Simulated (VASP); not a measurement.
OSZICAR of a VASP run on Li$_{2}$O (antifluorite):

### OSZICAR
```
       N       E                     dE             d eps       ncg     rms          rms(c)
DAV:   1     0.388045468727E+02    0.38805E+02   -0.70219E+03   708   0.148E+03
DAV:   2    -0.127607475408E+02   -0.51565E+02   -0.50041E+02   812   0.254E+02
DAV:   3    -0.174173385447E+02   -0.46566E+01   -0.46354E+01  1232   0.621E+01
DAV:   4    -0.174737414247E+02   -0.56403E-01   -0.56369E-01   958   0.767E+00
DAV:   5    -0.174741099154E+02   -0.36849E-03   -0.36842E-03  1030   0.457E-01    0.742E+00
DAV:   6    -0.157434506023E+02    0.17307E+01   -0.87030E+00   710   0.198E+01    0.264E+00
DAV:   7    -0.157055062781E+02    0.37944E-01   -0.18262E-01   800   0.400E+00    0.145E+00
DAV:   8    -0.156865524443E+02    0.18954E-01   -0.58305E-02   902   0.271E+00    0.315E-01
DAV:   9    -0.156856586578E+02    0.89379E-03   -0.72926E-03   868   0.829E-01    0.104E-01
DAV:  10    -0.156857324861E+02   -0.73828E-04   -0.42314E-04   816   0.198E-01    0.305E-02
DAV:  11    -0.156857227920E+02    0.96941E-05   -0.21703E-05   856   0.656E-02    0.586E-03
DAV:  12    -0.156857226120E+02    0.18001E-06   -0.16957E-06   762   0.149E-02
   1 F= -.14395790E+02 E0= -.14395790E+02  d E =-.143958E+02
```

### Question
Which electronic solver shows in the log?

### Answer
It is blocked Davidson (ALGO = Normal, or the opening steps of other solvers). The INCAR had ALGO = Normal.

### Question
Can the final energy be trusted as converged?

### Answer
The calculation finished and met its thresholds. It stopped with EDIFF = 1E-6, NELM = 100, NSW = 40 and EDIFFG = -0.02 after 1 ionic step (LDA (Ceperley-Alder, Perdew-Zunger), plane waves, VASP's LDA PAW potentials (set 64)).

The compound is Li2O in the antifluorite structure. This run is itself a relaxation under an external pressure of 10 GPa, so F in the last line is the enthalpy E + PV (-14.396 eV), while the energy E is that of the last electronic step (-15.686 eV).
